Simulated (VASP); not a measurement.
A run of VASP 6.6.1 is set up as follows.

The input INCAR:

```
  ALGO = Normal
  EDIFF = 1E-7
  ENCUT = 520
  GGA = PE
  ISIF = 2
  ISMEAR = -1
  LASPH = True
  LCHARG = False
  LREAL = False
  LWAVE = False
  NBANDS = 37
  NELM = 100
  PREC = Accurate
  SIGMA = 0.1
```

KPOINTS

```
k-points
0
Gamma
  5 5 5
```

POSCAR

```
V3RuN
1.0
    3.9131643306      0.0000000000      0.0000000000
    0.0000000000      3.9131643306      0.0000000000
    0.0000000000      0.0000000000      3.9131643306
Ru V N
1 3 1
Direct
    0.0000000000      0.0000000000      0.0000000000
    0.0000000000      0.5000000000      0.5000000000
    0.5000000000      0.0000000000      0.5000000000
    0.5000000000      0.5000000000      0.0000000000
    0.5000000000      0.5000000000      0.5000000000
```

Potentials or basis: VASP PAW PBE potentials, release 64 (Ru_pv, V_sv, N).

The run is started by

```sh
$ cat potpaw_PBE.64/Ru_pv/POTCAR potpaw_PBE.64/V_sv/POTCAR potpaw_PBE.64/N/POTCAR > POTCAR
$ mpirun -np 1 vasp_std > vasp.out
```

(1) Estimate the pressure.

(2) Predict the band gap on the k mesh.

Results:

(1) 0.6 GPa.

(2) none (metal or under the smearing width).

Caveat: the run has no spin polarisation.

Time and hardware: the PBE single point behind this (5 atoms in its input) needed 16 s of wall time on one MPI rank of Intel Xeon 6975P-C (Granite Rapids). The host was shared, so the time is rough.
